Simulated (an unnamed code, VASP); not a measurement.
## LaScN2 in VASP and in the unnamed code

The input POSCAR:

```
LaScN2
1.0
    3.5280190703      0.0000000000      0.0000000000
    0.0000000000      3.5280190703      0.0000000000
    0.0000000000      0.0000000000      4.9531177436
Sc N La
1 2 1
Direct
    0.0000000000      0.0000000000      0.0000000000
    0.0000000000      0.0000000000      0.5000000000
    0.5000000000      0.5000000000      0.0000000000
    0.5000000000      0.5000000000      0.5000000000
```

File INCAR.step1:

```
SYSTEM = LaScN2
PREC = Accurate
ENCUT = 520
EDIFF = 1E-5
ISMEAR = -1
SIGMA = 0.02
LREAL = .False.
LASPH = .True.
NELM = 100
ALGO = Normal
ISIF = 2
LWAVE = .True.
LCHARG = .False.
NBANDS = 24
GGA = PE
```

The input INCAR.step2:

```
SYSTEM = LaScN2
PREC = Accurate
ENCUT = 520
EDIFF = 1E-6
ISMEAR = -1
SIGMA = 0.02
LREAL = .False.
LASPH = .True.
NELM = 100
ALGO = Normal
ISIF = 2
LWAVE = .False.
LCHARG = .False.
GGA = PE
LHFCALC = .True.
HFSCREEN = 0.2079
PRECFOCK = Normal
NBANDS = 24
ISTART = 1
```

Contents of KPOINTS:

```
Automatic mesh
0
Gamma
  4 4 2
  0 0 0
```

Input for the unnamed code:

```yaml
crystal:
  lattice:
    - [3.5280190703, 0.0, 0.0]
    - [0.0, 3.5280190703, 0.0]
    - [0.0, 0.0, 4.9531177436]
  atoms:
    - { symbol: Sc, position: [0.0, 0.0, 0.0] }
    - { symbol: "N", position: [0.0, 0.0, 0.5] }
    - { symbol: La, position: [0.5, 0.5, 0.5] }
    - { symbol: "N", position: [0.5, 0.5, 0.0] }
kpoints:
  mp_grid: { grid: [4, 4, 2] }
hamiltonian:
  xc: hse06
scf:
  occupations: { method: fermi_dirac, width: 0.02 }
  n_extra_bands: 5
output:
  forces: true
  stress: true
  eigenvalues: true
  write_density: true
  write_potential: true
  elf: true
  volumetric_format: npy
```

The cell was built by a generator and needn't be a form met in nature.

Alike in both runs: task single point; functional HSE06; k mesh 4 × 4 × 2; occupations fermi-dirac, width 0.02 eV; no spin polarisation.

```csv
,VASP,unnamed code
version,VASP 6.6.1,unnamed code
potentials or method,"VASP PAW PBE potentials, release 64 (Sc_sv, N, La)","plane waves, PAW"
plane-wave cutoff (eV),520,420
valence electrons in the cell,32,32
```

The unnamed code gave:

| Quantity | Value |
| --- | --- |
| pressure (GPa) | -0.3 |
| largest component of the traceless stress (GPa) | 1.16 |

Task: Estimate VASP's values.

Result: Pressure (GPa): -0.3; largest component of the traceless stress (GPa): 1.02.

With one functional, cell and mesh, what is left measures potentials, basis and numerics. The unnamed code warned: «stress_exchange_threshold_loose».

Caveats: the k mesh is coarse (spacing up to 0.63 Å⁻¹), so the values aren't converged, least of all with exact exchange; the PAW data sets were made with another functional, which shifts forces and pressure a little (VASP); spin-orbit coupling is left out, which moves the levels of the heavy elements. A k mesh can miss the band edges.

Run times:

- unnamed code: 11 s of wall time on 4 threads of an Arm Neoverse V1, started by `dft run input.yaml --threads 4 --pin off --max-ram 3686MiB --backend cpu --events-out ev --progress --plain --runs-dir out`.

Each run was timed once on a shared host, so it is rough. A run may also have computed things that aren't shown. The unnamed code was a development build. These times show the scale of the cost.
